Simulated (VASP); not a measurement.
A run of VASP 6.6.1:

Contents of INCAR:

```
SYSTEM = Be8N
  PREC = Accurate
  ENCUT = 520
  EDIFF = 1E-7
  ISMEAR = -1
  SIGMA = 0.05
  LREAL = Auto
  LASPH = .True.
  NELM = 60
  ALGO = Normal
  ISIF = 2
  LWAVE = .False.
  LCHARG = .False.
  GGA = PS
  NBANDS = 36
```

KPOINTS

```
Automatic mesh
0
Gamma
  3 3 1
  0 0 0
```

The input POSCAR:

```
Be8N
1.0
    4.5800000000      0.0000000000      0.0000000000
    2.2900000000      3.9663960000      0.0000000000
    0.0000000000      0.0000000000     20.3826450000
Be N
16 2
Direct
   -0.1666626328      0.3333252656      0.0490613461
    0.3333373672      0.3333252656      0.0490613461
   -0.1666628849      0.8333257698      0.0490613461
    0.3333371151      0.8333257698      0.0490613461
    0.0027070036     -0.0011345312      0.1335498901
    0.5019058988     -0.0012353784      0.1334812042
    0.0020373136      0.4992441501      0.1334370490
    0.5019002163      0.4998240216      0.1334664858
   -0.1658892125      0.3333504774      0.2195053684
    0.3338186216      0.3331487829      0.2194563071
   -0.1659421183      0.8326702629      0.2195397114
    0.3343937157      0.8328719573      0.2195397114
    0.0027691280     -0.0010841076      0.3061477056
    0.5030966389     -0.0010841076      0.3069179687
    0.0029410757      0.4987903376      0.3062997957
    0.5031670769      0.4985130078      0.3068836258
    0.0011049064      0.0028993575      0.4549311436
    0.2750205158     -0.1280759662      0.4529147223
```

Potentials or basis: VASP PAW PBE potentials, release 64 (Be, N).

Run with:

```sh
$ cat potpaw_PBE.64/Be/POTCAR potpaw_PBE.64/N/POTCAR > POTCAR
$ mpirun -np 1 vasp_std > vasp.out
```

Hardware: 1 thread of Intel(R) Xeon(R) 6975P-C (Granite Rapids), with other jobs on the host.

How long does it take, and how much memory?

Wall time 77 s on 1 thread of Intel(R) Xeon(R) 6975P-C (Granite Rapids), with other jobs on the host, peak memory 0.45 GiB. Counts: scf iterations 25, k points 5.
